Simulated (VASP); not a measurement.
These are PBE GGA, VASP's PBE PAW potentials (set 64) (plane waves; VASP 6.6.1) values and carry that method's errors.

The input files of a VASP run:

INCAR:
```
LASPH = .TRUE.
EDIFF = 1E-6   ! SCF stop (eV)
PREC = Accurate
GGA = PE   ! PBE
ALGO = Normal   ! blocked Davidson
EDIFFG = -0.02
NELM = 100   ! most electronic steps
ENCUT = 400   ! plane-wave cut-off (eV)
SYSTEM = Se
LMAXMIX = 4
LREAL = .FALSE.   ! projection in real space or not
SIGMA = 0.05
LCHARG = .FALSE.
LWAVE = .FALSE.
NSW = 60   ! most ionic steps
IBRION = 2   ! conjugate gradients
ISMEAR = 0   ! Gaussian
ISIF = 3   ! ions, shape and volume
```

File POSCAR:
```
Se
1
    2.2148768221    -3.8362791732     0.0000000000
    2.2148768221     3.8362791732    -0.0000000000
    0.0000000000     0.0000000000     5.0742512425
Se
3
Direct
  0.0000000000   0.2238029216   0.6666670000
  0.7761970784   0.7761970784   0.0000000000
  0.2238029216   0.0000000000   0.3333330000
```

File KPOINTS:
```
Automatic mesh
0
Gamma
5 5 4
0 0 0
```

POTCAR, in this order: Se (PBE.64 set). Program: vasp_std.

The run wrote:

### OSZICAR
```
       N       E                     dE             d eps       ncg     rms          rms(c)
DAV:   1     0.767817639116E+02    0.76782E+02   -0.62853E+03   442   0.925E+02
DAV:   2    -0.530327269236E+01   -0.82085E+02   -0.79211E+02   588   0.163E+02
DAV:   3    -0.105355388223E+02   -0.52323E+01   -0.52028E+01   497   0.482E+01
DAV:   4    -0.105880357750E+02   -0.52497E-01   -0.52444E-01   547   0.566E+00
DAV:   5    -0.105884669634E+02   -0.43119E-03   -0.43118E-03   542   0.511E-01    0.648E+00
DAV:   6    -0.105273960734E+02    0.61071E-01   -0.40948E-02   487   0.147E+00    0.401E+00
DAV:   7    -0.105074156179E+02    0.19980E-01   -0.79937E-02   477   0.205E+00    0.198E-01
DAV:   8    -0.105067426135E+02    0.67300E-03   -0.10387E-02   482   0.722E-01    0.102E-01
DAV:   9    -0.105068755421E+02   -0.13293E-03   -0.32815E-04   567   0.140E-01    0.296E-02
DAV:  10    -0.105069090073E+02   -0.33465E-04   -0.60979E-05   472   0.599E-02    0.893E-03
DAV:  11    -0.105069125710E+02   -0.35637E-05   -0.11682E-05   517   0.230E-02    0.400E-03
DAV:  12    -0.105069121770E+02    0.39402E-06   -0.23680E-06   354   0.113E-02
   1 F= -.10506912E+02 E0= -.10506912E+02  d E =-.105069E+02
       N       E                     dE             d eps       ncg     rms          rms(c)
DAV:   1    -0.105075835356E+02   -0.67096E-03   -0.14075E-02   442   0.710E-01    0.110E-01
DAV:   2    -0.105071673687E+02    0.41617E-03   -0.57515E-04   477   0.148E-01    0.571E-02
DAV:   3    -0.105070322536E+02    0.13512E-03   -0.46048E-04   457   0.119E-01    0.153E-02
DAV:   4    -0.105070324311E+02   -0.17755E-06   -0.78476E-06   497   0.200E-02
   2 F= -.10507032E+02 E0= -.10507032E+02  d E =-.120254E-03
       N       E                     dE             d eps       ncg     rms          rms(c)
DAV:   1    -0.105070569495E+02   -0.24696E-04   -0.75863E-04   452   0.165E-01    0.252E-02
DAV:   2    -0.105070338610E+02    0.23088E-04   -0.31631E-05   467   0.347E-02    0.132E-02
DAV:   3    -0.105070261336E+02    0.77274E-05   -0.25470E-05   457   0.280E-02    0.377E-03
DAV:   4    -0.105070261118E+02    0.21767E-07   -0.43530E-07   256   0.484E-03
   3 F= -.10507026E+02 E0= -.10507026E+02  d E =-.113935E-03
       N       E                     dE             d eps       ncg     rms          rms(c)
DAV:   1    -0.105070437464E+02   -0.17613E-04   -0.32946E-04   442   0.109E-01    0.170E-02
DAV:   2    -0.105070343874E+02    0.93590E-05   -0.13286E-05   472   0.225E-02    0.876E-03
DAV:   3    -0.105070317314E+02    0.26560E-05   -0.10588E-05   447   0.179E-02    0.230E-03
DAV:   4    -0.105070317806E+02   -0.49145E-07   -0.16489E-07   226   0.298E-03
   4 F= -.10507032E+02 E0= -.10507032E+02  d E =-.119604E-03
       N       E                     dE             d eps       ncg     rms          rms(c)
DAV:   1    -0.105072607560E+02   -0.22902E-03   -0.69841E-03   442   0.487E-01    0.544E-02
DAV:   2    -0.105071709754E+02    0.89781E-04   -0.25240E-04   467   0.106E-01    0.278E-02
DAV:   3    -0.105071390777E+02    0.31898E-04   -0.93134E-05   482   0.545E-02    0.931E-03
DAV:   4    -0.105071386296E+02    0.44816E-06   -0.48924E-06   507   0.146E-02
   5 F= -.10507139E+02 E0= -.10507139E+02  d E =-.106849E-03
       N       E                     dE             d eps       ncg     rms          rms(c)
DAV:   1    -0.105084919908E+02   -0.13529E-02   -0.62579E-02   442   0.146E+00    0.163E-01
DAV:   2    -0.105076886853E+02    0.80331E-03   -0.22776E-03   472   0.319E-01    0.830E-02
DAV:   3    -0.105074051606E+02    0.28352E-03   -0.82377E-04   482   0.162E-01    0.285E-02
DAV:   4    -0.105074017000E+02    0.34606E-05   -0.45277E-05   522   0.443E-02    0.148E-02
DAV:   5    -0.105074031414E+02   -0.14413E-05   -0.39070E-06   502   0.142E-02    0.480E-03
DAV:   6    -0.105074035320E+02   -0.39062E-06   -0.47673E-07   251   0.478E-03
   6 F= -.10507404E+02 E0= -.10507404E+02  d E =-.371751E-03
       N       E                     dE             d eps       ncg     rms          rms(c)
DAV:   1    -0.105120364163E+02   -0.46333E-02   -0.24948E-01   442   0.290E+00    0.326E-01
DAV:   2    -0.105088224714E+02    0.32139E-02   -0.90556E-03   472   0.637E-01    0.166E-01
DAV:   3    -0.105076887972E+02    0.11337E-02   -0.32785E-03   482   0.322E-01    0.571E-02
DAV:   4    -0.105076742782E+02    0.14519E-04   -0.18119E-04   522   0.884E-02    0.292E-02
DAV:   5    -0.105076795640E+02   -0.52858E-05   -0.15532E-05   507   0.282E-02    0.958E-03
DAV:   6    -0.105076808059E+02   -0.12418E-05   -0.19299E-06   369   0.953E-03    0.189E-03
DAV:   7    -0.105076810768E+02   -0.27093E-06   -0.27086E-07   251   0.383E-03
   7 F= -.10507681E+02 E0= -.10507681E+02  d E =-.649296E-03
       N       E                     dE             d eps       ncg     rms          rms(c)
DAV:   1    -0.105076173297E+02    0.63476E-04   -0.35153E-02   442   0.115E+00    0.103E-01
DAV:   2    -0.105077842844E+02   -0.16695E-03   -0.17147E-03   537   0.269E-01    0.258E-02
DAV:   3    -0.105077802518E+02    0.40326E-05   -0.15662E-05   492   0.321E-02    0.149E-02
DAV:   4    -0.105077820561E+02   -0.18043E-05   -0.10232E-05   497   0.215E-02    0.337E-03
DAV:   5    -0.105077826035E+02   -0.54741E-06   -0.18714E-06   256   0.973E-03
   8 F= -.10507783E+02 E0= -.10507783E+02  d E =-.101527E-03
       N       E                     dE             d eps       ncg     rms          rms(c)
DAV:   1    -0.105078059019E+02   -0.23846E-04   -0.40343E-03   442   0.388E-01    0.337E-02
DAV:   2    -0.105078236068E+02   -0.17705E-04   -0.19751E-04   527   0.913E-02    0.890E-03
DAV:   3    -0.105078220358E+02    0.15710E-05   -0.17111E-06   364   0.109E-02    0.522E-03
DAV:   4    -0.105078210166E+02    0.10192E-05   -0.14933E-06   231   0.856E-03    0.112E-03
DAV:   5    -0.105078209007E+02    0.11590E-06   -0.36108E-07   236   0.462E-03
   9 F= -.10507821E+02 E0= -.10507821E+02  d E =-.139824E-03
       N       E                     dE             d eps       ncg     rms          rms(c)
DAV:   1    -0.105083716919E+02   -0.55068E-03   -0.23709E-02   442   0.947E-01    0.932E-02
DAV:   2    -0.105080888757E+02    0.28282E-03   -0.88328E-04   517   0.200E-01    0.512E-02
DAV:   3    -0.105079649445E+02    0.12393E-03   -0.34399E-04   442   0.103E-01    0.146E-02
DAV:   4    -0.105079649028E+02    0.41680E-07   -0.51429E-06   542   0.156E-02
  10 F= -.10507965E+02 E0= -.10507965E+02  d E =-.144002E-03
```

### OUTCAR
```
------------------------ aborting loop because EDIFF is reached ----------------------------------------
  FORCE on cell =-STRESS in cart. coord.  units (eV):
  Direction    XX          YY          ZZ          XY          YZ          ZX
  --------------------------------------------------------------------------------------
  Total        0.0370912      0.0370912      0.0488406      0.0000000      0.0000000      0.0000000
  in kB        0.6773877      0.6773877      0.8919651      0.0000000      0.0000000      0.0000000
  external PRESSURE =       0.7489135 kB  Pullay stress =       0.0000000 kB
  volume of cell :       87.73
      direct lattice vectors                 reciprocal lattice vectors
     2.238495025 -3.877187101  0.000000000     0.223364356 -0.128959472  0.000000000
     2.238495025  3.877187101  0.000000000     0.223364356  0.128959472 -0.000000000
     0.000000000  0.000000000  5.054067027     0.000000000  0.000000000  0.197860455
 POSITION                                       TOTAL-FORCE (eV/Angst)
 -----------------------------------------------------------------------------------
      0.49603      0.85914      3.36938         0.000936      0.001621      0.000000
      3.48494      0.00000      0.00000        -0.001872      0.000000      0.000000
      0.49603     -0.85914      1.68469         0.000936     -0.001621     -0.000000
 -----------------------------------------------------------------------------------
    total drift:                               -0.000196     -0.000447      0.000008
  FREE ENERGIE OF THE ION-ELECTRON SYSTEM (eV)
  ---------------------------------------------------
  free  energy   TOTEN  =       -10.5079649028 eV

  energy  without entropy=      -10.5079649028  energy(sigma->0) =      -10.50796490

 reached required accuracy - stopping structural energy minimisation
```
(Selected blocks of OUTCAR.)

**CONTCAR**
```
Se
   1.00000000000000
     2.2384950253742772   -3.8771871007682148    0.0000000000000000
     2.2384950253742772    3.8771871007682148    0.0000000000000000
     0.0000000000000000    0.0000000000000000    5.0540670273153179
  Se
     3
Direct
     0.0000000000000151    0.2215888538624195    0.6666669999999968
     0.7784111461375652    0.7784111461375652    0.0000000000000000
     0.2215888538624195    0.0000000000000151    0.3333330000000032
```

File OUTCAR:
```
 val. band max:        1.9515199415   @ k =   0.4000   0.2000   0.5000

 cond. band min:       3.2177434751   @ k =   0.4000   0.2000   0.5000


 Fermi energy:         2.1707521390

 k-point     1 :       0.0000    0.0000    0.0000
  band No.  band energies     occupation
      1     -13.4124      2.00000
      2      -9.5903      2.00000
      3      -9.5903      2.00000
      4      -1.7100      2.00000
      5      -1.7099      2.00000
      6      -1.4609      2.00000
      7       0.1445      2.00000
      8       0.1446      2.00000
      9       1.6675      2.00000
     10       3.8622      0.00000
     11       3.8622      0.00000
     12       4.2405      0.00000
     13       7.9581      0.00000

 k-point     2 :       0.2000    0.0000    0.0000
  band No.  band energies     occupation
      1     -13.2894      2.00000
      2      -9.7075      2.00000
      3      -9.5827      2.00000
      4      -2.3513      2.00000
      5      -2.0341      2.00000
      6      -1.3287      2.00000
      7       0.1324      2.00000
      8       0.4569      2.00000
      9       1.4134      2.00000
     10       3.8510      0.00000
     11       3.9081      0.00000
     12       4.5862      0.00000
     13       8.1453      0.00000

 k-point     3 :       0.4000    0.0000    0.0000
  band No.  band energies     occupation
      1     -13.0612      2.00000
      2      -9.9465      2.00000
      3      -9.5693      2.00000
      4      -2.7631      2.00000
      5      -2.3795      2.00000
      6      -1.2468      2.00000
      7      -0.4149      2.00000
      8       0.3293      2.00000
      9       1.1372      2.00000
     10       3.9401      0.00000
     11       4.2959      0.00000
     12       5.5926      0.00000
     13       7.6547      0.00000

 k-point     4 :       0.2000    0.2000    0.0000
  band No.  band energies     occupation
      1     -13.1093      2.00000
      2      -9.8416      2.00000
      3      -9.6281      2.00000
...
```

Without a dispersion term in the relaxation, distances and binding between the weakly bound layers, chains or molecules are unreliable, and so is what depends on them.

The compound is Se in the trig structure. This run relaxes it. Symmetry was kept, so distortions that lower it aren't found. The start is the result of an earlier pass.
